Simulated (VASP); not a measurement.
Level of theory: PBE GGA, VASP's PBE PAW potentials (set 64) (plane waves; VASP).

A VASP calculation is set up with these files.

**KPOINTS**
```
kpoints
0
G
  5 5 5
```

### INCAR
```
SYSTEM = SnTe2
PREC = Accurate
ENCUT = 300
EDIFF = 1E-6
NELM = 100
ALGO = Normal
LREAL = .FALSE.
LASPH = .TRUE.
ISMEAR = 0
SIGMA = 0.1
GGA = PE
LMAXMIX = 4
LWAVE = .FALSE.
LCHARG = .FALSE.
ISIF = 2
```

POSCAR:
```
SnTe2
1
    2.1151950000     1.2212090000     6.4126830000
   -2.1151950000     1.2212090000     6.4126830000
    0.0000000000    -2.4424170000     6.4126830000
Sn Te
1 2
Direct
 -0.0048810000  -0.0051580000   0.0038790000
  0.2742280000   0.2459000000   0.2408380000
  0.7306530000   0.7592590000   0.7552830000
```

POTCAR, in this order: Sn_d Te (PBE.64 set). Program: vasp_std.

What VASP printed:

OSZICAR:
```
       N       E                     dE             d eps       ncg     rms          rms(c)
DAV:   1     0.141937060720E+03    0.14194E+03   -0.90415E+03  2152   0.108E+03
DAV:   2     0.172495254621E+01   -0.14021E+03   -0.13819E+03  2475   0.274E+02
DAV:   3    -0.981951393489E+01   -0.11544E+02   -0.11375E+02  2651   0.885E+01
DAV:   4    -0.101443349139E+02   -0.32482E+00   -0.32446E+00  2949   0.161E+01
DAV:   5    -0.101529740676E+02   -0.86392E-02   -0.86386E-02  3024   0.225E+00    0.730E+00
DAV:   6    -0.100664644890E+02    0.86510E-01   -0.20031E-01  2760   0.460E+00    0.478E+00
DAV:   7    -0.100587144658E+02    0.77500E-02   -0.10690E-01  2707   0.245E+00    0.474E-01
DAV:   8    -0.100562335874E+02    0.24809E-02   -0.14231E-02  2398   0.122E+00    0.366E-01
DAV:   9    -0.100565086585E+02   -0.27507E-03   -0.14523E-03  2460   0.223E-01    0.642E-02
DAV:  10    -0.100565227301E+02   -0.14072E-04   -0.53459E-05  3007   0.515E-02    0.239E-02
DAV:  11    -0.100565441785E+02   -0.21448E-04   -0.22437E-05  2273   0.280E-02    0.672E-03
DAV:  12    -0.100565466945E+02   -0.25161E-05   -0.20350E-06  2232   0.923E-03    0.354E-03
DAV:  13    -0.100565469161E+02   -0.22156E-06   -0.49812E-07  1483   0.456E-03
   1 F= -.10056547E+02 E0= -.10051814E+02  d E =-.946495E-02
```

OUTCAR:
```
------------------------ aborting loop because EDIFF is reached ----------------------------------------
  FORCE on cell =-STRESS in cart. coord.  units (eV):
  Direction    XX          YY          ZZ          XY          YZ          ZX
  --------------------------------------------------------------------------------------
  Total        2.7816453      2.2707873      3.6593906      0.3367141      0.4939288      0.7895320
  in kB       44.8415920     36.6062917     58.9913091      5.4280098      7.9623931     12.7276723
  external PRESSURE =      46.8130643 kB  Pullay stress =       0.0000000 kB
  volume of cell :       99.39
      direct lattice vectors                 reciprocal lattice vectors
     2.115195000  1.221209000  6.412683000     0.236384825  0.136476813  0.051980316
    -2.115195000  1.221209000  6.412683000    -0.236384825  0.136476813  0.051980316
     0.000000000 -2.442417000  6.412683000     0.000000000 -0.272953626  0.051980337
 POSITION                                       TOTAL-FORCE (eV/Angst)
 -----------------------------------------------------------------------------------
      0.00059      2.42068     12.78586         0.101610      0.219200      0.662970
      0.05992      0.04696      4.87983        -0.324351     -0.282579     -1.743890
     -0.06051     -0.02522     14.39772         0.222741      0.063378      1.080920
 -----------------------------------------------------------------------------------
    total drift:                                0.000009      0.000115      0.000312
  FREE ENERGIE OF THE ION-ELECTRON SYSTEM (eV)
  ---------------------------------------------------
  free  energy   TOTEN  =       -10.0565469161 eV

  energy  without entropy=      -10.0470819691  energy(sigma->0) =      -10.05181444
```
(Selected blocks of OUTCAR.)

OUTCAR:
```
 val. band max:        5.5712536585   @ k =   0.2000  -0.4000  -0.4000

 cond. band min:       5.6134159413   @ k =  -0.0000  -0.2000   0.2000


 Fermi energy:         5.5922512724

 k-point     1 :       0.0000    0.0000    0.0000
  band No.  band energies     occupation
      1     -16.0573      2.00000
      2     -16.0507      2.00000
      3     -16.0264      2.00000
      4     -16.0163      2.00000
      5     -16.0139      2.00000
      6      -7.1645      2.00000
      7      -5.0474      2.00000
      8      -0.2481      2.00000
      9       4.0766      2.00000
     10       4.5170      2.00000
     11       4.7954      2.00000
     12       4.8647      2.00000
     13       5.4264      1.98098
     14       5.7805      0.00775
     15       7.3378      0.00000
     16       8.2148      0.00000
     17       8.7632      0.00000

 k-point     2 :       0.2000    0.0000    0.0000
  band No.  band energies     occupation
      1     -16.0660      2.00000
      2     -16.0482      2.00000
      3     -16.0240      2.00000
      4     -16.0157      2.00000
      5     -16.0107      2.00000
      6      -6.7903      2.00000
      7      -4.8732      2.00000
      8      -0.4605      2.00000
      9       2.0587      2.00000
     10       3.3514      2.00000
     11       3.5198      2.00000
     12       5.0512      2.00000
     13       5.4138      1.98838
     14       6.8164      0.00000
     15       8.2890      0.00000
     16       9.1656      0.00000
     17       9.7807      0.00000

 k-point     3 :       0.0000    0.2000    0.0000
  band No.  band energies     occupation
      1     -16.0627      2.00000
      2     -16.0513      2.00000
      3     -16.0224      2.00000
      4     -16.0159      2.00000
      5     -16.0122      2.00000
      6      -6.7943      2.00000
      7      -4.8966      2.00000
      8      -0.4024      2.00000
      9       2.2341      2.00000
     10       3.3015      2.00000
     11       3.5098      2.00000
...
```

At this cut-off the stress carries a Pulay error, which pulls relaxed volumes low. Unless said otherwise, spin-orbit coupling is left out, though it shifts the bands of the heavy elements here.

The run is metallic: band 13 crosses the Fermi energy, so the printed "val. band max" and "cond. band min" are only the mesh levels next to it, not the edges of a gap.

The structure was generated: SnTe2 was put into an ordered model structure, which need not be its known phase. The cell was not relaxed at this level, atoms are displaced from their ideal sites. The k-mesh is coarse (spacing up to 0.35 per Å, 2π included), so the numbers may not be converged in it.
